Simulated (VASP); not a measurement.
Level of theory: PBE GGA, VASP's PBE PAW potentials (set 64) (plane waves; VASP).

VASP input:

File KPOINTS:
```
kpoints
0
gamma
 10 10 8
0 0 0
```

### POSCAR
```
HfB2
1.0
  1.5570927077  -2.7126708695   0.0000000000
  1.5842979511   2.7283778228   0.0000000000
  0.0000000000   0.0000000000   3.4913938500
Hf B
1 2
Cart
  1.5570927077  -2.7126708695   0.0000000000
  1.5752295457   0.9146967390   1.7456969250
  1.5661611131  -0.8989897857   1.7456969250
```

INCAR:
```
SYSTEM = HfB2
PREC = Accurate; ENCUT = 600; LREAL = .FALSE.
LASPH = .TRUE.
EDIFF = 1E-7; NELM = 100; ALGO = Normal
LMAXMIX = 6
ISMEAR = 1; SIGMA = 0.1
GGA = PE
IBRION = 2; NSW = 30; ISIF = 2
EDIFFG = -0.01
LWAVE = .FALSE.; LCHARG = .FALSE.
```

POTCAR, in this order: Hf_pv B (PBE.64 set). Program: vasp_std.

Output of the run:

File OSZICAR:
```
       N       E                     dE             d eps       ncg     rms          rms(c)
DAV:   1     0.330458094263E+02    0.33046E+02   -0.92147E+03  6240   0.142E+03
DAV:   2    -0.268565145365E+02   -0.59902E+02   -0.56018E+02  7676   0.254E+02
DAV:   3    -0.287603542424E+02   -0.19038E+01   -0.18714E+01  8232   0.343E+01
DAV:   4    -0.287773827394E+02   -0.17028E-01   -0.16948E-01  7484   0.342E+00
DAV:   5    -0.287775647038E+02   -0.18196E-03   -0.18192E-03  8112   0.288E-01    0.521E+01
DAV:   6    -0.265059400575E+02    0.22716E+01   -0.52742E+00  7604   0.151E+01    0.382E+01
DAV:   7    -0.264679023708E+02    0.38038E-01   -0.16845E+00  7836   0.887E+00    0.118E+01
DAV:   8    -0.264031123377E+02    0.64790E-01   -0.46965E-01  7496   0.481E+00    0.178E+00
DAV:   9    -0.263980718411E+02    0.50405E-02   -0.34623E-02  7412   0.145E+00    0.246E-01
DAV:  10    -0.263980332286E+02    0.38613E-04   -0.10326E-03  7560   0.269E-01    0.366E-01
DAV:  11    -0.263980340384E+02   -0.80985E-06   -0.12030E-04  7628   0.877E-02    0.198E-01
DAV:  12    -0.263980292559E+02    0.47826E-05   -0.11578E-05  7676   0.304E-02    0.195E-02
DAV:  13    -0.263980294351E+02   -0.17919E-06   -0.51017E-07  7608   0.706E-03    0.435E-03
DAV:  14    -0.263980294440E+02   -0.89178E-08   -0.85136E-09  4500   0.834E-04
   1 F= -.26398029E+02 E0= -.26397892E+02  d E =-.263980E+02
```

### OUTCAR
```
------------------------ aborting loop because EDIFF is reached ----------------------------------------
  FORCE on cell =-STRESS in cart. coord.  units (eV):
  Direction    XX          YY          ZZ          XY          YZ          ZX
  --------------------------------------------------------------------------------------
  Total        0.0075154      0.0058437     -0.0101717     -0.4791306      0.0000000      0.0000000
  in kB        0.4035546      0.3137873     -0.5461892    -25.7277604      0.0000000      0.0000000
  external PRESSURE =       0.0570509 kB  Pullay stress =       0.0000000 kB
  volume of cell :       29.84
      direct lattice vectors                 reciprocal lattice vectors
     1.557092708 -2.712670870  0.000000000     0.319257276 -0.185384386  0.000000000
     1.584297951  2.728377823  0.000000000     0.317419349  0.182201003  0.000000000
     0.000000000  0.000000000  3.491393850     0.000000000  0.000000000  0.286418560
 POSITION                                       TOTAL-FORCE (eV/Angst)
 -----------------------------------------------------------------------------------
      0.00000      0.00000      0.00000        -0.000000      0.000000      0.000000
      1.57523      0.91470      1.74570        -0.001480     -0.002341      0.000000
      1.56616     -0.89899      1.74570         0.001480      0.002341     -0.000000
 -----------------------------------------------------------------------------------
    total drift:                                0.000000      0.000000      0.000000
  FREE ENERGIE OF THE ION-ELECTRON SYSTEM (eV)
  ---------------------------------------------------
  free  energy   TOTEN  =       -26.3980294440 eV

  energy  without entropy=      -26.3976157599  energy(sigma->0) =      -26.39789155

 reached required accuracy - stopping structural energy minimisation
```
(Selected blocks of OUTCAR.)

The compound is HfB2 in the AlB2 type structure. This cell was strained or had an atom moved on purpose.
